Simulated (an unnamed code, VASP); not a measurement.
# MoS2 in two plane-wave programs, part 3 of 3

Aim: how closely do two programs agree when they are given the same cell, functional and k mesh? The cell is taken from a series of runs on this material, whose earlier steps may have relaxed, scaled, displaced or heated it; both programs get it as it stands.

VASP 6.6.1 and the unnamed code.

So far. Step 5 (VASP: single point, PBEsol, pair 2): The run ends at a pressure of 1.02 GPa, with forces up to 3.2 eV/Å.

### 8. VASP: single point, PBEsol, pair 3

Level of this step: PBEsol, no spin polarisation; plane waves and PAW (Mo_sv, S) (VASP).

With cell and atoms fixed, the geometry can't cause a difference; cores, projectors, grids and the points listed under the comparison can.

Input file INCAR:

```
SYSTEM = MoS2
PREC = Accurate
ENCUT = 400
EDIFF = 1E-06
NELM = 120
ISMEAR = 1
SIGMA = 0.2
LREAL = .FALSE.
ALGO = Normal
GGA = PS
NBANDS = 48
LASPH = .TRUE.
LORBIT = 11
LWAVE = .FALSE.
LCHARG = .FALSE.
ISIF = 2
LDIPOL = .TRUE.
IDIPOL = 3
DIPOL = 0.5 0.5 0.661
LVHAR = .TRUE.
GGA_COMPAT = .FALSE.
NELMDL = -8
KPAR = 2
```

Input file POSCAR:

```
MoS2
1.0
    0.0000000001     -5.3914331090      0.0000000000
   -4.6691180352     -2.6957165546      0.0000000000
    0.0000000000      0.0000000000    -29.5040000000
Mo S
3 6
Direct
    0.3333333605      0.3333333012      0.6610629067
    0.0042834833      0.9914330555      0.6610629067
    0.6623832377      0.6752335469      0.6610629067
    0.3343730710      0.6656269057      0.6064092100
    0.9989603256      0.3333333012      0.6071076313
    0.6666666755      0.0010396966      0.6064092100
    0.6677063954      0.3333333012      0.7150181821
    0.3322936500      0.0010396966      0.7157166034
    0.0000000455      0.6656269057      0.7157166034
```

Input file KPOINTS:

```
Automatic mesh
0
Gamma
9 9 1
0 0 0
```

The projector-augmented-wave data sets are Mo_sv and S (PBE family, release 64).

Launch:

```sh
$ mpirun -np 2 vasp_std
```

Numbers of over 12 decimals in the logs are rounded to 6 here.

The log of the run:

```text
[... set-up lines as in an earlier step ...]
 entering main loop
       N       E                     dE             d eps       ncg     rms          rms(c)
DAV:   1     0.575831631285E+03    0.57583E+03   -0.33851E+04  3200   0.101E+03
DAV:   2    -0.412202085010E+01   -0.57995E+03   -0.56654E+03  3336   0.255E+02
DAV:   3    -0.702178053510E+02   -0.66096E+02   -0.65207E+02  2816   0.815E+01
DAV:   4    -0.722037058381E+02   -0.19859E+01   -0.19557E+01  3072   0.150E+01
[...]
DAV:  28    -0.677235703802E+02   -0.39882E-05   -0.87633E-08  1792   0.705E-04    0.184E-04
DAV:  29    -0.677235715688E+02   -0.11886E-05   -0.40484E-08  1728   0.467E-04    0.213E-04
DAV:  30    -0.677235721741E+02   -0.60537E-06   -0.17188E-08  1648   0.278E-04
   1 F= -.67723572E+02 E0= -.67725105E+02  d E =0.459979E-02
```

From OUTCAR (step 8):

```text
  Total        0.0673653     -0.1442530     -0.5074243      0.0000000     -0.0195713      0.0000000
  in kB        0.1453205     -0.3111827     -1.0946162      0.0000000     -0.0422192      0.0000000
  external PRESSURE =      -0.4201595 kB  Pullay stress =       0.0000000 kB

 POSITION                                       TOTAL-FORCE (eV/Angst)
 -----------------------------------------------------------------------------------
     -1.55637     -2.69572    -19.50400        -0.000000      0.000000      0.000000
     -4.62912     -2.69572    -19.50400         0.361279      0.000000      0.000000
     -3.15275     -5.39143    -19.50400        -0.361279     -0.000000      0.000000
     -3.10789     -3.59709    -17.89150         0.006171     -0.015900      0.006179
     -1.55637     -6.28440    -17.91210        -0.000000      0.026126     -0.064638
     -0.00485     -3.59709    -17.89150        -0.006171     -0.015900      0.006179
     -1.55637     -4.49847    -21.09590         0.000000     -0.026126      0.064638
     -0.00485     -1.79434    -21.11650        -0.006171      0.015900     -0.006179
     -3.10789     -1.79434    -21.11650         0.006171      0.015900     -0.006179
 -----------------------------------------------------------------------------------
    total drift:                                0.000000      0.000004      0.000371

  FREE ENERGIE OF THE ION-ELECTRON SYSTEM (eV)
  ---------------------------------------------------
  free  energy   TOTEN  =       -67.7235721741 eV

  energy  without entropy=      -67.7281719595  energy(sigma->0) =      -67.72510544

[... 1 part as in an earlier step ...]

[... 2 further parts left out ...]
[key lines of the parts left out:]
E-fermi :  -2.3060
```

The run ends at a pressure of -0.04 GPa, with forces up to 0.36 eV/Å.

### 9. The unnamed code: single point, PBEsol, pair 3

The same cell, functional, mesh and smearing now go to the unnamed code, which takes its cutoff from its data sets.

The cell is taken from a series of runs on this material, whose earlier steps may have relaxed, scaled, displaced or heated it; both programs get it as it stands.

Input file input.yaml:

```yaml
crystal:
  lattice:
    - [1.0e-10, -5.391433109, 0.0]
    - [-4.6691180352, -2.6957165546, 0.0]
    - [0.0, 0.0, -29.504]
  atoms:
    - { symbol: Mo, position: [0.3333333605, 0.3333333012, 0.6610629067] }
    - { symbol: Mo, position: [0.0042834279, -0.0085668963, 0.6610629084] }
    - { symbol: Mo, position: [0.6623832115, 0.6752335951, 0.661062905] }
    - { symbol: S, position: [0.3343730477, 0.6656269473, 0.6064092052] }
    - { symbol: S, position: [0.9989603173, 0.3333332983, 0.6071076319] }
    - { symbol: S, position: [0.6666665974, 1.0010397543, 0.6064092269] }
    - { symbol: S, position: [0.6677063859, 0.3333333007, 0.7150181827] }
    - { symbol: S, position: [0.3322936124, 0.0010397182, 0.7157166102] }
    - { symbol: S, position: [1.7e-09, 0.6656269434, 0.7157166086] }
  periodic: [true, true, false]
kpoints:
  mp_grid: { grid: [9, 9, 1] }
hamiltonian:
  xc: pbesol
  pseudopotentials: { kind: paw, paw: { folder: soft_1 }, xc_functional: pbe }
scf:
  occupations: { method: methfessel_paxton, width: 0.2 }
output:
  forces: true
  stress: true
  eigenvalues: true
```

Launch:

```sh
$ dft run input.yaml --threads 4 --pin off --max-ram 16384MiB --backend cpu --events-out ev --progress --plain --runs-dir out
```

The log of the run:

```text
[...]
Crystal: 9 atoms, lattice volume = 742.711 Å³
Basis set: ecut = 420 eV, 14337 PW (Γ), exchange–correlation on 80×80×400 points (8 copies of the dense FFT grid, shifted against one another)
Bands: 48, of which v1, the nominal top of the filled ones, is band 39 counted from 1 (38 counted from 0)
Symmetry: 4 space group operations
[...]
k-points: 25 of 81
[...]
k-point 0: bands = [... 35 lower, -5.9757, -5.9623, -5.0973, -5.0814, -4.7515, -4.7442, -4.6379, -4.6161, ... 5 higher]
  k-point 1: bands = [... 35 lower, -6.2577, -6.1774, -5.2547, -4.9633, -4.9356, -4.8366, -4.7374, -4.3308, ... 5 higher]
  k-point 2: bands = [... 35 lower, -6.7165, -6.2200, -5.7511, -5.0849, -5.0185, -4.7563, -4.6197, -4.0027, ... 5 higher]
  k-point 24: bands = [... 35 lower, -7.1749, -6.5975, -6.5439, -6.3010, -4.5560, -4.5335, -4.0618, -3.9986, ... 5 higher]
[key lines of the parts left out:]
SCF converged after 9 iterations
Free energy (F): -20007.982659 eV
Fermi energy:    -5.086135 eV
P = ½ c Tr σ = 0.1280 N/m
```

Wall time 24 s (4 threads of Arm Neoverse V1, shared host); peak memory 1.6 GiB.

### 10. Comparison

Forces (eV/Å; atoms numbered as in POSCAR):

| atom | unnamed code x, y, z | VASP x, y, z |
| --- | --- | --- |
| Mo1 | 0.000, 0.000, 0.000 | 0.000, 0.000, 0.000 |
| Mo2 | 0.361, 0.000, 0.000 | 0.361, 0.000, 0.000 |
| Mo3 | -0.361, 0.000, 0.000 | -0.361, 0.000, 0.000 |
| S4 | 0.007, -0.016, 0.000 | 0.006, -0.016, 0.006 |
| S5 | 0.000, 0.027, -0.071 | 0.000, 0.026, -0.065 |
| S6 | -0.007, -0.016, 0.000 | -0.006, -0.016, 0.006 |
| S7 | 0.000, -0.027, 0.071 | 0.000, -0.026, 0.065 |
| S8 | -0.007, 0.016, 0.000 | -0.006, 0.016, -0.006 |
| S9 | 0.007, 0.016, 0.000 | 0.006, 0.016, -0.006 |

The forces differ by 2.9 meV/Å r.m.s., which is 2.9 % of the r.m.s. force of 0.100 eV/Å (both taken over all components). Where the cell holds vacuum, a pressure given here is an average over it and none of the material.

### 11. Summary of results

```yaml
r_m_s_force_difference_single_point_pbesol_pair_1: 1.2 % of the r.m.s. force
r_m_s_force_difference_single_point_pbesol_pair_2: 0.82 % of the r.m.s. force
r_m_s_force_difference_single_point_pbesol_pair_3: 2.9 meV/Å
```

In words: The r.m.s. force difference is 1.2 % of the r.m.s. force (single point, PBEsol, pair 1), within the 3 % picked in this series as the mark of a large difference. What causes the difference of the single point, PBEsol, pair 1 pair stays open here. 4 further pairs of this series are not shown here. Such differences can come from data sets, numerical settings and the points named under the comparisons, not from the functional's error against experiment.

[Lines on the potential files, build, host, timing and source positions are cut from VASP's logs without a mark.]

[Logs are printed without paths, hosts, clocks, repeated set-up lines and the standing remarks that a program may print on its own settings, such as how far it seeks lower states.]

[Hosts, paths, dates, database ids (printed as entryN), source tags and the programs' standing remarks are cut or masked in the printed files.]

[VASP runs that did not converge can be left out without a line of their own.]
